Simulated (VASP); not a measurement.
# AgOs (Imma) in VASP: notebook

AgOs is run at these levels: PBEsol; tasks: single point, relaxation of cell and atoms.

All numbers are computed with VASP 6.6.1; they aren't measurements. Logs are shortened: lines on timing, memory, paths and dates and some standing lists are left out, and cuts for length are marked.

## Step 1: The cell of the first run

Symmetry: Imma, No. 74, orthorhombic system. Conventional cell: a = 5.585 Å, b = 7.573 Å, c = 5.665 Å, α = 90.00°, β = 90.00°, γ = 90.00°. Ag (site symmetry 2/m) has 4 Ag at 2.75 Å and 8 Os at 2.75 to 2.83 Å within 3.6 Å. Ag (site symmetry 2/m) has 6 Ag at 2.75 to 2.79 Å and 6 Os at 2.75 to 2.83 Å within 3.6 Å. Within 3.6 Å of Os (site symmetry 2/m) lie 8 Ag at 2.75 to 2.83 Å and 4 Os at 2.75 Å. Os (site symmetry 2/m) has 6 Ag at 2.75 to 2.83 Å and 6 Os at 2.75 to 2.79 Å within 3.6 Å.

## Step 2: Single point, PBEsol

The input, INCAR:

```
PREC     = Accurate       # precision mode
ENCUT    = 600            # plane-wave cutoff, eV
EDIFF    = 1E-6           # SCF threshold, eV
ISMEAR   = 0              # smearing method
SIGMA    = 0.1            # smearing width, eV
LREAL    = F              # projectors in reciprocal space
LASPH    = T              # aspherical terms in the spheres
NELM     = 120            # most SCF steps
ALGO     = Normal         # electronic algorithm
ISIF     = 2              # what is computed and relaxed
LWAVE    = F              # write WAVECAR
LCHARG   = F              # write CHGCAR
GGA      = PS             # functional
NBANDS   = 48             # bands
GGA_COMPAT= F
```

The input, KPOINTS:

```
regular mesh
0
Gamma
  5 5 5
```

The input, POSCAR:

```
AgOs
1.0
    0.0281937308      3.9773442849      3.7866619086
    3.9773442849      0.0281937308      3.7866619086
    4.0055380157      4.0055380157      0.0000000000
Ag Os
4 4
Direct
    0.0000000000      0.0000000000      0.0000000000
    0.0000000000      0.5000000000      0.5000000000
    0.5000000000      0.0000000000      0.5000000000
    0.5000000000      0.5000000000      0.5000000000
    0.0000000000      0.0000000000      0.5000000000
    0.0000000000      0.5000000000      0.0000000000
    0.5000000000      0.0000000000      0.0000000000
    0.5000000000      0.5000000000      0.0000000000
```

Potentials or basis: VASP PAW PBE potentials, release 64 (Ag, Os).

Run with:

```bash
$ cat potpaw_PBE.64/Ag/POTCAR potpaw_PBE.64/Os/POTCAR > POTCAR
$ mpirun -np 1 vasp_std > vasp.out
```

OUTCAR:

```text
PREC = Accurate
   ENCUT = 600
   EDIFF = 1E-6
   ISMEAR = 0
   LREAL = F
   LASPH = T
   NELM = 120
   ISIF = 2
   GGA = PS

 ion  position               nearest neighbor table
   1  0.000  0.000  0.000-   6 2.75   7 2.75   2 2.75   3 2.75   2 2.75   6 2.75   3 2.75   7 2.75
                             8 2.79   8 2.79   5 2.83   5 2.83
   2  0.000  0.500  0.500-   4 2.75   5 2.75   1 2.75   8 2.75   1 2.75   5 2.75   4 2.75   8 2.75
                             3 2.79   3 2.79   6 2.83   6 2.83
   3  0.500  0.000  0.500-   4 2.75   5 2.75   1 2.75   8 2.75   4 2.75   8 2.75   1 2.75   5 2.75
                             2 2.79   2 2.79   7 2.83   7 2.83
   4  0.500  0.500  0.500-   2 2.75   3 2.75   6 2.75   7 2.75   3 2.75   7 2.75   2 2.75   6 2.75
                             5 2.79   5 2.79   8 2.83   8 2.83
   5  0.000  0.000  0.500-   2 2.75   3 2.75   6 2.75   7 2.75   2 2.75   6 2.75   3 2.75   7 2.75
                             4 2.79   4 2.79   1 2.83   1 2.83
   6  0.000  0.500  0.000-   1 2.75   8 2.75   4 2.75   5 2.75   1 2.75   5 2.75   4 2.75   8 2.75
                             7 2.79   7 2.79   2 2.83   2 2.83
   7  0.500  0.000  0.000-   1 2.75   8 2.75   4 2.75   5 2.75   4 2.75   8 2.75   1 2.75   5 2.75
                             6 2.79   6 2.79   3 2.83   3 2.83
   8  0.500  0.500  0.000-   6 2.75   7 2.75   2 2.75   3 2.75   3 2.75   7 2.75   2 2.75   6 2.75
                             1 2.79   1 2.79   4 2.83   4 2.83

  LATTYP: Found a body centered orthorhombic cell.
 ALAT       =     5.5849422735
 B/A-ratio  =     1.0142783773
 C/A-ratio  =     1.3560254424

  Lattice vectors:

 A1 = (   3.9773442849,   0.0281937308,  -3.7866619086)
 A2 = (  -3.9773442849,  -0.0281937308,  -3.7866619086)
 A3 = (   0.0281937308,   3.9773442849,   3.7866619086)

Analysis of symmetry for initial positions (statically):
=====================================================================
 Subroutine PRICEL returns:
 Original cell was already a primitive cell.

 Routine SETGRP: Setting up the symmetry group for a
 body centered orthorhombic supercell.

 Subroutine GETGRP returns: Found  8 space group operations
 (whereof  4 operations were pure point group operations)
 out of a pool of  8 trial point group operations.

The static configuration has the point symmetry C_2h.
 The point group associated with its full space group is D_2h.

Analysis of symmetry for dynamics (positions and initial velocities):
=====================================================================
 Subroutine PRICEL returns:
 Original cell was already a primitive cell.

 Routine SETGRP: Setting up the symmetry group for a
 body centered orthorhombic supercell.

 Subroutine GETGRP returns: Found  8 space group operations
 (whereof  4 operations were pure point group operations)
 out of a pool of  8 trial point group operations.

[... 127 lines left out ...]
   EFERMI =   0.00;   METHOD = LEGACY
   ISMEAR =     0;   SIGMA  =   0.10  broadening in eV -4-tet -1-fermi 0-gaus
   EFERMI_NEDOS =   21; number of points for ismear=-14 and -15
   IALGO  =     38    algorithm
   IMIX   =      4    mixing-type and parameters
     AMIX     =   0.40;   BMIX     =  1.00
     AMIX_MAG =   1.60;   BMIX_MAG =  1.00
  volume/ion in A,a.u.               =      14.97       101.05
  Fermi-wavevector in a.u.,A,eV,Ry     =   1.406681  2.658242 26.922554  1.978752
  Thomas-Fermi vector in A             =   2.529017
   LORBIT       =      0    0 simple, 1 ext, 2 COOP (PROOUT), +10 PAW based schemes
   GGA     = PS    functional components
   LHFCALC =     F    Hartree Fock is set to
   AEXX    =    0.0000 exact exchange contribution
   IVDW    =     0    specifies the selected vdW correction
   LEPSILON=     F    determine dielectric tensor
   LRPA    =     F    only Hartree local field effects (RPA)
 non-spin polarized calculation
 Gauss-broadening in eV      SIGMA  =   0.10
  energy-cutoff  :      600.00
  volume of cell :      119.80
 maximum number of plane-waves:      4018
 NGX is ok and might be reduce to    48
   NGX = 21   NGY = 21   NGZ = 23

 number of electron      76.0000001 magnetization

 Free energy of the ion-electron system (eV)
  ---------------------------------------------------
  ext. energy  EPLUGINS =         0.00000000
  ---------------------------------------------------
  free energy    TOTEN  =       -55.54951024 eV

  energy without entropy =      -55.49304990  energy(sigma->0) =      -55.52128007

 E-fermi :   9.1880     XC(G=0): -13.5073

 val. band max:        9.1861132397   @ k =   0.4000   0.0000   0.0000
 cond. band min:       9.1952566313   @ k =  -0.0000  -0.0000   0.4000
 fundamental gap:      0.0091433916
 Fermi energy:         9.1879878437

 k-point     1 :       0.0000    0.0000    0.0000
  band No.  band energies     occupation
      1      -0.4357      2.00000
      2       1.6020      2.00000
      3       1.7000      2.00000
      4       1.7260      2.00000
      5       1.8407      2.00000
      6       1.9560      2.00000
[... 1213 lines left out ...]
     47      13.0027      0.00000
     48      14.6679      0.00000

 [... further k-points ...]

------------------------ aborting loop because EDIFF is reached ----------------------------------------

  FORCE on cell =-STRESS in cart. coord.  units (eV):
  Direction    XX          YY          ZZ          XY          YZ          ZX
  --------------------------------------------------------------------------------------
  -------------------------------------------------------------------------------------
  Total       -0.1812718     -0.1812718     -0.2558597      0.0061259     -0.0000000      0.0000000
  in kB       -2.4243192     -2.4243192     -3.4218529      0.0819277     -0.0000000      0.0000000
  external PRESSURE =      -2.7568304 kB  Pullay stress =       0.0000000 kB

 VOLUME and BASIS-vectors are now :
 -----------------------------------------------------------------------------
  energy-cutoff  :      600.00
  volume of cell :      119.80
      direct lattice vectors                 reciprocal lattice vectors
     0.028193731  3.977344285  3.786661909    -0.126609506  0.126609506  0.132042419
     3.977344285  0.028193731  3.786661909     0.126609506 -0.126609506  0.132042419
     4.005538016  4.005538016  0.000000000     0.124827176  0.124827176 -0.132042419

 POSITION                                       TOTAL-FORCE (eV/Angst)
 -----------------------------------------------------------------------------------
      0.00000      0.00000      0.00000         0.000000     -0.000000     -0.000000
      3.99144      2.01687      1.89333         0.000000     -0.000000      0.000000
      2.01687      3.99144      1.89333         0.000000     -0.000000      0.000000
      4.00554      4.00554      3.78666         0.000000     -0.000000      0.000000
      2.00277      2.00277      0.00000         0.000000     -0.000000      0.000000
      1.98867      0.01410      1.89333         0.000000     -0.000000      0.000000
      0.01410      1.98867      1.89333         0.000000     -0.000000      0.000000
      2.00277      2.00277      3.78666        -0.000000      0.000000     -0.000000
 -----------------------------------------------------------------------------------
    total drift:                               -0.000000     -0.000000      0.000000

  FREE ENERGIE OF THE ION-ELECTRON SYSTEM (eV)
  ---------------------------------------------------
  free  energy   TOTEN  =       -55.5495102427 eV

  energy  without entropy=      -55.4930499050  energy(sigma->0) =      -55.52128007
```

OSZICAR:

```text
N       E                     dE             d eps       ncg     rms          rms(c)
DAV:   1     0.648517947650E+03    0.64852E+03   -0.40641E+04  2592   0.176E+03
DAV:   2    -0.188661029508E+02   -0.66738E+03   -0.64079E+03  2600   0.486E+02
DAV:   3    -0.593136535103E+02   -0.40448E+02   -0.35943E+02  3080   0.106E+02
DAV:   4    -0.608140325133E+02   -0.15004E+01   -0.14829E+01  2768   0.235E+01
DAV:   5    -0.608496883754E+02   -0.35656E-01   -0.35604E-01  3088   0.276E+00    0.325E+01
DAV:   6    -0.564685601684E+02    0.43811E+01   -0.15021E+01  2736   0.335E+01    0.212E+01
DAV:   7    -0.561685773225E+02    0.29998E+00   -0.55836E+00  3272   0.202E+01    0.765E+00
DAV:   8    -0.562068510147E+02   -0.38274E-01   -0.56761E+00  3696   0.145E+01    0.582E+00
DAV:   9    -0.555591490134E+02    0.64770E+00   -0.12496E+00  3736   0.897E+00    0.257E+00
DAV:  10    -0.555552049653E+02    0.39440E-02   -0.15182E-01  2752   0.214E+00    0.944E-01
DAV:  11    -0.555498898560E+02    0.53151E-02   -0.25550E-02  3144   0.160E+00    0.355E-01
DAV:  12    -0.555496541160E+02    0.23574E-03   -0.21382E-03  2808   0.343E-01    0.180E-01
DAV:  13    -0.555495162541E+02    0.13786E-03   -0.61792E-04  3296   0.230E-01    0.359E-02
DAV:  14    -0.555495120338E+02    0.42203E-05   -0.93117E-05  3024   0.804E-02    0.203E-02
DAV:  15    -0.555495108151E+02    0.12187E-05   -0.30727E-06  2056   0.143E-02    0.602E-03
DAV:  16    -0.555495102427E+02    0.57244E-06   -0.11265E-06  1416   0.987E-03
   1 F= -.55549510E+02 E0= -.55521280E+02  d E =-.564603E-01
```

Run time: 4.1 min. Hardware: 1 thread of Intel Xeon Platinum 8488C (Sapphire Rapids), shared host; peak memory 0.41 GiB.

What came out:

| Property | Result |
| --- | --- |
| Free energy | -55.5495 eV |
| Pressure | -0.3 GPa |
| Band gap on the k mesh | zero (bands 38 and 39 overlap by 1.35 eV) |

Levels at points of the mesh, in eV from the Fermi level:
```
           k point  band 35  band 36  band 37  band 38  band 39  band 40  band 41  band 42
(0.00, 0.00, 0.00)     0.12     0.17     0.56     0.66     0.67     0.67     0.69     1.02
```

Caveat: the PAW data sets were made with another functional, which shifts forces and pressure a little; spin-orbit coupling is left out, which moves the levels of the heavy elements.

## Step 3: Relaxation of cell and atoms, PBEsol

This run uses another cell than the first one, of 15.47 Å³/atom.

The input, INCAR:

```
SYSTEM = AgOs
  PREC = Accurate
  ENCUT = 600
  EDIFF = 1E-7
  ISMEAR = 0
  SIGMA = 0.1
  LREAL = .False.
  LASPH = .True.
  NELM = 120
  ALGO = Normal
  ISIF = 3
  LWAVE = .False.
  LCHARG = .False.
  GGA = PS
  IBRION = 2
  NSW = 80
  EDIFFG = -0.02
  GGA_COMPAT = .False.
  NELMIN = 4
```

The input, KPOINTS:

```
regular mesh
0
Gamma
  5 5 5
  0 0 0
```

POSCAR, as its differences from that of step 2:

```diff
@@ -2,5 +2,5 @@
 1.0
-    0.0281937308      3.9773442849      3.7866619086
-    3.9773442849      0.0281937308      3.7866619086
-    4.0055380157      4.0055380157      0.0000000000
+    0.0000000000      3.9550000000      3.9550000000
+    3.9550000000      0.0000000000      3.9550000000
+    3.9550000000      3.9550000000      0.0000000000
 Ag Os
```

Potentials or basis: VASP PAW PBE potentials, release 64 (Ag, Os).

Run with:

```bash
$ cat potpaw_PBE.64/Ag/POTCAR potpaw_PBE.64/Os/POTCAR > POTCAR
$ mpirun -np 1 vasp_std > vasp.out
```

It took 20 min on 1 thread of Intel Xeon Platinum 8488C (Sapphire Rapids), shared host; peak memory 0.46 GiB.

It converged, with:

* Free energy: -55.5508 eV
* Relaxed volume: 14.97 Å³/atom
* Relaxed cell: a = 5.491 Å, b = 5.491 Å, c = 5.666 Å, α = 58.94°, β = 58.94°, γ = 61.08°
* Space group after relaxing (to 0.1 Å): Imma (No. 74)
* Energy gained by relaxing: 23.7 meV/atom
* Ionic steps: 7
* Pressure after relaxing: -0.1 GPa
* Band gap on the k mesh: zero (bands 38 and 39 overlap by 1.35 eV)

Stress tensor (GPa, compression positive):
```
-0.12 -0.12  0.00
-0.12 -0.12  0.00
 0.00  0.00 -0.20
```

The path:
```tsv
step	energy change (eV)	largest force (eV/Å)	pressure (GPa)	volume (Å³)
1	0.0000	0.0000	-8.07	123.73
2	0.5224	0.0000	25.88	110.26
3	-0.1394	0.0000	0.63	119.26
4	-0.1396	0.0000	0.87	119.15
5	-0.1774	0.0000	0.30	119.48
6	-0.1849	0.0000	0.00	119.70
7	-0.1894	0.0000	-0.15	119.75
```

Final structure:
```yaml
crystal:
  lattice:
    - [0.03020, 3.97649, 3.78673]
    - [3.97649, 0.03020, 3.78673]
    - [4.00669, 4.00669, 0.00000]
  atoms:
    - { symbol: Ag, position: [0.00000, 0.00000, 0.00000] }
    - { symbol: Ag, position: [0.00000, 0.50000, 0.50000] }
    - { symbol: Ag, position: [0.50000, 0.00000, 0.50000] }
    - { symbol: Ag, position: [0.50000, 0.50000, 0.50000] }
    - { symbol: Os, position: [0.00000, 0.00000, 0.50000] }
    - { symbol: Os, position: [0.00000, 0.50000, 0.00000] }
    - { symbol: Os, position: [0.50000, 0.00000, 0.00000] }
    - { symbol: Os, position: [0.50000, 0.50000, 0.00000] }
```

Levels at points of the mesh, in eV from the Fermi level:
| k point | band 36 | band 37 | band 38 | band 39 | band 40 | band 41 |
| --- | --- | --- | --- | --- | --- | --- |
| (0.00, 0.00, 0.00) | 0.17 | 0.56 | 0.66 | 0.67 | 0.67 | 0.69 |

Caveat: the PAW data sets were made with another functional, which shifts forces and pressure a little; spin-orbit coupling is left out, which moves the levels of the heavy elements.
